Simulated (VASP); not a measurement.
# Rb3HSe (Pm-3m) in VASP: single point with PBE

Aim: the single point of Rb3HSe with PBE.

Everything below comes from runs of VASP 6.6.1. Logs are shortened: lines on timing, memory, paths and dates and some standing lists are left out, and cuts for length are marked.

## 1. The structure

Symmetry: Pm-3m, No. 221, cubic system. Conventional cell: a = 6.650 Å, b = 6.650 Å, c = 6.650 Å, α = 90.00°, β = 90.00°, γ = 90.00°. Around Se (site symmetry m-3m) lie 6 Rb at 3.33 Å. Around Rb (site symmetry 4/mmm) lie 2 Se at 3.33 Å.

The cell was built by a generator and needn't be a form met in nature.

## 2. Single point, PBE

File INCAR:

```
SYSTEM = Rb3HSe
PREC = Accurate
ENCUT = 520
EDIFF = 1E-7
ISMEAR = 0
SIGMA = 0.1
LREAL = .FALSE.
LASPH = .TRUE.
NELM = 60
ALGO = Normal
ISIF = 2
LWAVE = .FALSE.
LCHARG = .FALSE.
GGA = PE
NBANDS = 25
```

File KPOINTS:

```
regular mesh
0
G
  4 4 4
  0 0 0
```

File POSCAR:

```
Rb3HSe
1.0
    6.6500000000      0.0000000000      0.0000000000
    0.0000000000      6.6500000000      0.0000000000
    0.0000000000      0.0000000000      6.6500000000
H Se Rb
1 1 3
Direct
    0.0000000000      0.0000000000      0.0000000000
    0.5000000000      0.5000000000      0.5000000000
    0.5000000000      0.5000000000      0.0000000000
    0.5000000000      0.0000000000      0.5000000000
    0.0000000000      0.5000000000      0.5000000000
```

Potentials or basis: VASP PAW PBE potentials, release 64 (H, Se, Rb_sv).

Command:

```
$ cat potpaw_PBE.64/H/POTCAR potpaw_PBE.64/Se/POTCAR potpaw_PBE.64/Rb_sv/POTCAR > POTCAR
$ mpirun -np 1 vasp_std > vasp.out
```

OUTCAR:

```text
SYSTEM = Rb3HSe
   PREC = Accurate
   ENCUT = 520
   EDIFF = 1E-7
   ISMEAR = 0
   LREAL = .FALSE.
   LASPH = .TRUE.
   NELM = 60
   ISIF = 2
   GGA = PE

 ion  position               nearest neighbor table
   1  0.000  0.000  0.000-
   2  0.500  0.500  0.500-   3 3.33   4 3.33   5 3.33   3 3.33   4 3.33   5 3.33
   3  0.500  0.500  0.000-   2 3.33   2 3.33   5 4.70   4 4.70   4 4.70   5 4.70   4 4.70   4 4.70
                             5 4.70   5 4.70
   4  0.500  0.000  0.500-   2 3.33   2 3.33   5 4.70   3 4.70   3 4.70   3 4.70   5 4.70   3 4.70
                             5 4.70   5 4.70
   5  0.000  0.500  0.500-   2 3.33   2 3.33   4 4.70   3 4.70   4 4.70   3 4.70   3 4.70   4 4.70
                             3 4.70   4 4.70

  LATTYP: Found a simple cubic cell.
 ALAT       =     6.6500000000

  Lattice vectors:

 A1 = (   6.6500000000,   0.0000000000,   0.0000000000)
 A2 = (   0.0000000000,   6.6500000000,   0.0000000000)
 A3 = (   0.0000000000,   0.0000000000,   6.6500000000)

Analysis of symmetry for initial positions (statically):
=====================================================================
 Subroutine PRICEL returns:
 Original cell was already a primitive cell.

 Routine SETGRP: Setting up the symmetry group for a
 simple cubic supercell.

 Subroutine GETGRP returns: Found 48 space group operations
 (whereof 48 operations were pure point group operations)
 out of a pool of 48 trial point group operations.

The static configuration has the point symmetry O_h .

Analysis of symmetry for dynamics (positions and initial velocities):
=====================================================================
 Subroutine PRICEL returns:
 Original cell was already a primitive cell.

 Routine SETGRP: Setting up the symmetry group for a
 simple cubic supercell.

 Subroutine GETGRP returns: Found 48 space group operations
 (whereof 48 operations were pure point group operations)
 out of a pool of 48 trial point group operations.

The dynamic configuration has the point symmetry O_h .

 Subroutine INISYM returns: Found 48 space group operations
 (whereof 48 operations are pure point group operations),
 and found     1 'primitive' translations

----------------------------------------------------------------------------------------

                                     Primitive cell

  volume of cell :     294.0796

  direct lattice vectors                    reciprocal lattice vectors
     6.650000000  0.000000000  0.000000000     0.150375940  0.000000000  0.000000000
     0.000000000  6.650000000  0.000000000     0.000000000  0.150375940  0.000000000
     0.000000000  0.000000000  6.650000000     0.000000000  0.000000000  0.150375940

  length of vectors
     6.650000000  6.650000000  6.650000000     0.150375940  0.150375940  0.150375940

  position of ions in fractional coordinates (direct lattice)
     0.000000000  0.000000000  0.000000000
     0.500000000  0.500000000  0.500000000
     0.500000000  0.500000000  0.000000000
     0.500000000  0.000000000  0.500000000
     0.000000000  0.500000000  0.500000000

  ion indices of the primitive-cell ions
   primitive index   ion index
                 1           1
                 2           2
                 3           3
                 4           4
                 5           5

----------------------------------------------------------------------------------------

 KPOINTS: regular mesh

Automatic generation of k-mesh.
 Grid dimensions read from file:
 generate k-points for:    4    4    4

 Generating k-lattice:

  Cartesian coordinates                     Fractional coordinates (reciprocal lattice)
     0.037593985  0.000000000  0.000000000     0.250000000  0.000000000  0.000000000
     0.000000000  0.037593985  0.000000000     0.000000000  0.250000000  0.000000000
     0.000000000  0.000000000  0.037593985     0.000000000  0.000000000  0.250000000

  Length of vectors
     0.037593985  0.037593985  0.037593985

  Shift w.r.t. Gamma in fractional coordinates (k-lattice)
     0.000000000  0.000000000  0.000000000

 Subroutine IBZKPT returns following result:
 ===========================================

 Found     10 irreducible k-points:

 Following reciprocal coordinates:
            Coordinates               Weight
  0.000000  0.000000  0.000000      1.000000
  0.250000  0.000000  0.000000      6.000000
  0.500000  0.000000  0.000000      3.000000
  0.250000  0.250000  0.000000     12.000000
  0.500000  0.250000  0.000000     12.000000
  0.500000  0.500000  0.000000      3.000000
  0.250000  0.250000  0.250000      8.000000
  0.500000  0.250000  0.250000     12.000000
  0.500000  0.500000  0.250000      6.000000
  0.500000  0.500000  0.500000      1.000000
   k-points           NKPTS =     10   k-points in BZ     NKDIM =     10   number of bands    NBANDS=     25
   number of dos      NEDOS =    301   number of ions     NIONS =      5
   total plane-waves  NPLWV = 125000
   dimension x,y,z NGX =    50 NGY =   50 NGZ =   50
   dimension x,y,z NGXF=   100 NGYF=  100 NGZF=  100
   ions per type =               1   1   3
   NGX,Y,Z   is equivalent  to a cutoff of  12.50, 12.50, 12.50 a.u.
   NGXF,Y,Z  is equivalent  to a cutoff of  25.00, 25.00, 25.00 a.u.
 SYSTEM =  Rb3HSe
   PREC   = accura    normal or accurate (medium, high low for compatibility)
   ISTART =      0    job   : 0-new  1-cont  2-samecut
   ICHARG =      2    charge: 1-file 2-atom 10-const
   ISPIN  =      1    spin polarized calculation?
   LNONCOLLINEAR =      F non collinear calculations
   LSORBIT =      F    spin-orbit coupling
   LASPH  =      T    aspherical Exc in radial PAW
   ENCUT  =  520.0 eV  38.22 Ry    6.18 a.u.  12.36 12.36 12.36*2*pi/ulx,y,z
   NELM   =     60;   NELMIN=  2; NELMDL= -5     # of ELM steps
   EDIFF  = 0.1E-06   stopping-criterion for ELM
   LREAL  =      F    real-space projection
   EDIFFG = 0.1E-05   stopping-criterion for IOM
   NSW    =      0    number of steps for IOM
   IBRION =     -1    ionic relax: 0-MD 1-quasi-New 2-CG
   NFREE  =      0    steps in history (QN), initial steepest desc. (CG)
   ISIF   =      2    stress and relaxation
   ISYM   =      2    0-nonsym 1-usesym 2-fastsym
   POTIM  = 0.5000    time-step for ionic-motion
   TEBEG  =    0.0;   TEEND  =   0.0 temperature during run
   PSTRESS=    0.0 pullay stress
   NELECT =      34.0000    total number of electrons
   NUPDOWN=      -1.0000    fix difference up-down
   EMIN   =  10.00;   EMAX   =-10.00  energy-range for DOS
   EFERMI =   0.00;   METHOD = LEGACY
   ISMEAR =     0;   SIGMA  =   0.10  broadening in eV -4-tet -1-fermi 0-gaus
   EFERMI_NEDOS =   21; number of points for ismear=-14 and -15
   IALGO  =     38    algorithm
   IMIX   =      4    mixing-type and parameters
     AMIX     =   0.40;   BMIX     =  1.00
     AMIX_MAG =   1.60;   BMIX_MAG =  1.00
  volume/ion in A,a.u.               =      58.82       396.91
  Fermi-wavevector in a.u.,A,eV,Ry     =   0.797528  1.507110  8.654007  0.636052
  Thomas-Fermi vector in A             =   1.904263
   LORBIT       =      0    0 simple, 1 ext, 2 COOP (PROOUT), +10 PAW based schemes
   GGA     = PE    functional components
   LHFCALC =     F    Hartree Fock is set to
   AEXX    =    0.0000 exact exchange contribution
   IVDW    =     0    specifies the selected vdW correction
   LEPSILON=     F    determine dielectric tensor
   LRPA    =     F    only Hartree local field effects (RPA)
 non-spin polarized calculation
 Gauss-broadening in eV      SIGMA  =   0.10
  energy-cutoff  :      520.00
  volume of cell :      294.08
 maximum number of plane-waves:      8024
 NGX is ok and might be reduce to    50
   NGX = 25   NGY = 25   NGZ = 25

 number of electron      33.9999997 magnetization

 Free energy of the ion-electron system (eV)
  ---------------------------------------------------
  ext. energy  EPLUGINS =         0.00000000
  ---------------------------------------------------
  free energy    TOTEN  =       -11.82400513 eV

  energy without entropy =      -11.82400513  energy(sigma->0) =      -11.82400513

 E-fermi :  -0.8044     XC(G=0):  -5.4636

 val. band max:       -1.2923223696   @ k =   0.5000   0.5000   0.5000
 cond. band min:       0.4522537711   @ k =   0.5000   0.0000   0.0000
 fundamental gap:      1.7445761407
 Fermi energy:        -0.8044346413

 k-point     1 :       0.0000    0.0000    0.0000
  band No.  band energies     occupation
      1     -28.5070      2.00000
      2     -28.4957      2.00000
      3     -28.4957      2.00000
      4     -12.7127      2.00000
      5     -12.7127      2.00000
      6     -12.7127      2.00000
[... 17 lines left out ...]
     24       3.4778      0.00000
     25       3.4778      0.00000

 k-point     2 :       0.2500    0.0000    0.0000
  band No.  band energies     occupation
      1     -28.5055      2.00000
      2     -28.4971      2.00000
      3     -28.4956      2.00000
      4     -12.7189      2.00000
      5     -12.7046      2.00000
      6     -12.7046      2.00000
[... 17 lines left out ...]
     24       3.6935      0.00000
     25       3.8244      0.00000

 k-point     3 :       0.5000    0.0000    0.0000
  band No.  band energies     occupation
      1     -28.5032      2.00000
      2     -28.4993      2.00000
      3     -28.4956      2.00000
      4     -12.7556      2.00000
      5     -12.6943      2.00000
      6     -12.6925      2.00000
[... 160 lines left out ...]
 k-point     9 :       0.5000    0.5000    0.2500
  band No.  band energies     occupation
      1     -28.4994      2.00000
      2     -28.4993      2.00000
      3     -28.4993      2.00000
      4     -13.0610      2.00000
      5     -12.7341      2.00000
      6     -12.7187      2.00000
[... 17 lines left out ...]
     24       3.0979      0.00000
     25       3.9065      0.00000

 k-point    10 :       0.5000    0.5000    0.5000
  band No.  band energies     occupation
      1     -28.4993      2.00000
      2     -28.4993      2.00000
      3     -28.4993      2.00000
      4     -13.1355      2.00000
      5     -12.7340      2.00000
      6     -12.7340      2.00000
[... 17 lines left out ...]
     24       3.1689      0.00000
     25       4.1395      0.00000

------------------------ aborting loop because EDIFF is reached ----------------------------------------

  FORCE on cell =-STRESS in cart. coord.  units (eV):
  Direction    XX          YY          ZZ          XY          YZ          ZX
  --------------------------------------------------------------------------------------
  -------------------------------------------------------------------------------------
  Total       -0.6652608     -0.6652608     -0.6652608     -0.0000000     -0.0000000      0.0000000
  in kB       -3.6244119     -3.6244119     -3.6244119     -0.0000000     -0.0000000      0.0000000
  external PRESSURE =      -3.6244119 kB  Pullay stress =       0.0000000 kB

 VOLUME and BASIS-vectors are now :
 -----------------------------------------------------------------------------
  energy-cutoff  :      520.00
  volume of cell :      294.08
      direct lattice vectors                 reciprocal lattice vectors
     6.650000000  0.000000000  0.000000000     0.150375940  0.000000000  0.000000000
     0.000000000  6.650000000  0.000000000     0.000000000  0.150375940  0.000000000
     0.000000000  0.000000000  6.650000000     0.000000000  0.000000000  0.150375940

 POSITION                                       TOTAL-FORCE (eV/Angst)
 -----------------------------------------------------------------------------------
      0.00000      0.00000      0.00000         0.000000      0.000000      0.000000
      3.32500      3.32500      3.32500         0.000000      0.000000      0.000000
      3.32500      3.32500      0.00000         0.000000      0.000000      0.000000
      3.32500      0.00000      3.32500         0.000000      0.000000      0.000000
      0.00000      3.32500      3.32500         0.000000      0.000000      0.000000
 -----------------------------------------------------------------------------------
    total drift:                                0.000000     -0.000000      0.000000

  FREE ENERGIE OF THE ION-ELECTRON SYSTEM (eV)
  ---------------------------------------------------
  free  energy   TOTEN  =       -11.8240051308 eV

  energy  without entropy=      -11.8240051308  energy(sigma->0) =      -11.82400513
```

Run time: 100 s. Hardware: 1 thread of AMD EPYC 7R43 (Zen 3), shared host; peak memory 0.29 GiB.

Results:

```yaml
Free_energy: -11.8240 eV
Pressure: -0.4 GPa
Band_gap_on_the_k_mesh: 1.74 eV, indirect (least direct gap 1.79 eV)
```

A k mesh can miss the band edges. As with any semilocal functional, this PBE gap is likely too small.
